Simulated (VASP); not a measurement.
All values below come from PBE GGA, VASP's PBE PAW potentials (set 64) (plane waves; VASP).

VASP input:

### KPOINTS
```
k-points along high-symmetry lines
10
Line-mode
Reciprocal
  0.000000   0.000000   0.000000 ! GAMMA
  0.000000   0.500000   0.000000 ! M

  0.000000   0.500000   0.000000 ! M
 -0.333333   0.666667   0.000000 ! K

 -0.333333   0.666667   0.000000 ! K
  0.000000   0.000000   0.000000 ! GAMMA

  0.000000   0.000000   0.000000 ! GAMMA
  0.000000   0.000000   0.500000 ! A

  0.000000   0.000000   0.500000 ! A
  0.000000   0.500000   0.500000 ! L

  0.000000   0.500000   0.500000 ! L
 -0.333333   0.666667   0.500000 ! H

 -0.333333   0.666667   0.500000 ! H
  0.000000   0.000000   0.500000 ! A

  0.000000   0.500000   0.500000 ! L
  0.000000   0.500000   0.000000 ! M

 -0.333333   0.666667   0.500000 ! H
 -0.333333   0.666667   0.000000 ! K
```

**POSCAR**
```
Re
2.7722530
  0.5000000632  -0.8660254713   0.0000000000
  0.5000000632   0.8660254713   0.0000000000
  0.0000000000   0.0000000000   1.6180454948
Re
2
Direct
  0.3333330000   0.6666670000   0.2500000000
  0.6666670000   0.3333330000   0.7500000000
```

INCAR:
```
SYSTEM = Re
PREC = Accurate
ENCUT = 400
EDIFF = 1E-7
NELM = 100
ALGO = Normal
LREAL = .FALSE.
LASPH = .TRUE.
ISMEAR = 0
SIGMA = 0.05
GGA = PE
LMAXMIX = 6
LWAVE = .FALSE.
LCHARG = .FALSE.
LORBIT = 11
ICHARG = 11
```

POTCAR, in this order: Re (PBE.64 set). Program: vasp_std. Read from the step before: CHGCAR.

What VASP printed:

OSZICAR:
```
       N       E                     dE             d eps       ncg     rms          rms(c)
DAV:   1     0.179579332151E+02    0.17958E+02   -0.61865E+03  3820   0.139E+03
DAV:   2    -0.202556139244E+02   -0.38214E+02   -0.33357E+02  3376   0.309E+02
DAV:   3    -0.244389415413E+02   -0.41833E+01   -0.32540E+01  3569   0.144E+02
DAV:   4    -0.247106885436E+02   -0.27175E+00   -0.23465E+00  3491   0.188E+01
DAV:   5    -0.247363952129E+02   -0.25707E-01   -0.21954E-01  3578   0.353E+00
DAV:   6    -0.247383171089E+02   -0.19219E-02   -0.18147E-02  3378   0.779E-01
DAV:   7    -0.247387037105E+02   -0.38660E-03   -0.35449E-03  3423   0.139E-01
DAV:   8    -0.249789836427E+02   -0.24028E+00   -0.24027E+00  3348   0.304E-02
DAV:   9    -0.247309747063E+02    0.24801E+00   -0.54886E+00  2934   0.191E+00
DAV:  10    -0.259927751794E+02   -0.12618E+01   -0.12611E+01  2567   0.571E-03
DAV:  11    -0.247264389703E+02    0.12663E+01   -0.94149E+00  2341   0.135E+00
DAV:  12    -0.247273536968E+02   -0.91473E-03   -0.13490E-08  2030   0.109E-03
DAV:  13    -0.247339586825E+02   -0.66050E-02   -0.55408E-02  1798   0.324E-01
DAV:  14    -0.407597513510E+02   -0.16026E+02   -0.16024E+02  1667   0.477E-02
DAV:  15    -0.247310517110E+02    0.16029E+02   -0.11147E+01  1636   0.361E+00
DAV:  16    -0.247310953781E+02   -0.43667E-04   -0.24172E-04  1554   0.216E-02
DAV:  17    -0.247374810584E+02   -0.63857E-02   -0.33781E-02  1510   0.187E-02
DAV:  18    -0.247386221051E+02   -0.11410E-02   -0.11410E-02  1486   0.188E-01
DAV:  19    -0.377989530373E+02   -0.13060E+02   -0.13060E+02  1488   0.336E-02
DAV:  20    -0.247309750844E+02    0.13068E+02   -0.10768E+01  1457   0.282E+00
DAV:  21    -0.247309756054E+02   -0.52102E-06   -0.41288E-06  1434   0.214E-03
DAV:  22    -0.247309757213E+02   -0.11585E-06   -0.82882E-07  1409   0.100E-03
DAV:  23    -0.247381565267E+02   -0.71808E-02   -0.37808E-02  1387   0.120E-03
DAV:  24    -0.247386939826E+02   -0.53746E-03   -0.53746E-03  1396   0.105E-01
DAV:  25    -0.247387216103E+02   -0.27628E-04   -0.27629E-04  1383   0.988E-03
DAV:  26    -0.247387224176E+02   -0.80729E-06   -0.79711E-06  1349   0.148E-03
DAV:  27    -0.247387226288E+02   -0.21123E-06   -0.21096E-06  1305   0.878E-04
DAV:  28    -0.247387226326E+02   -0.37694E-08   -0.42243E-08  1309   0.424E-04
   1 F= -.24738723E+02 E0= -.24736887E+02  d E =-.367059E-02
```

File OUTCAR:
```
 val. band max:        7.7278213407   @ k =  -0.2963   0.5926   0.5000

 cond. band min:       7.7550283834   @ k =   0.0000   0.1111   0.0000



 k-point     1 :       0.0000    0.0000    0.0000
  band No.  band energies     occupation
      1      -2.0583      2.00000
      2       1.1871      2.00000
      3       6.1391      2.00000
      4       6.1676      2.00000
      5       6.1676      2.00000
      6       6.9788      2.00000
      7       6.9788      2.00000
      8       7.9085      0.00001
      9       7.9086      0.00001
     10       8.2750      0.00000
     11      11.0017      0.00000

 k-point     2 :       0.0000    0.0556    0.0000
  band No.  band energies     occupation
      1      -1.9333      2.00000
      2       1.3053      2.00000
      3       5.7996      2.00000
      4       6.2816      2.00000
      5       6.4653      2.00000
      6       6.8886      2.00000
      7       7.0864      2.00000
      8       7.6389      1.99827
      9       7.8116      0.07982
     10       7.9786      0.00000
     11      11.0668      0.00000

 k-point     3 :       0.0000    0.1111    0.0000
  band No.  band energies     occupation
      1      -1.5689      2.00000
      2       1.6376      2.00000
      3       5.3848      2.00000
      4       6.5886      2.00000
      5       6.6195      2.00000
      6       6.7271      2.00000
      7       6.8650      2.00000
      8       7.4048      2.00000
      9       7.5567      2.00000
     10       7.7550      0.87924
     11      11.2291      0.00000

 k-point     4 :       0.0000    0.1667    0.0000
  band No.  band energies     occupation
      1      -0.9980      2.00000
      2       2.1016      2.00000
      3       4.9773      2.00000
      4       5.7376      2.00000
      5       6.2784      2.00000
      6       7.1689      2.00000
      7       7.2163      2.00000
      8       7.3049      2.00000
      9       7.4977      2.00000
     10       7.9191      0.00000
...
```

The density is held fixed in this step, so its total energy and stress have no physical meaning. Unless said otherwise, spin-orbit coupling is left out, though it shifts the bands of the heavy elements here.

The crystal is Re in the hcp structure, a metal. The "val. band max" and "cond. band min" that VASP prints are only the levels just below and above the Fermi level at the sampled points of the path, not the edges of a gap. The occupations, too, come from a Fermi level set on these points alone. It was relaxed first.
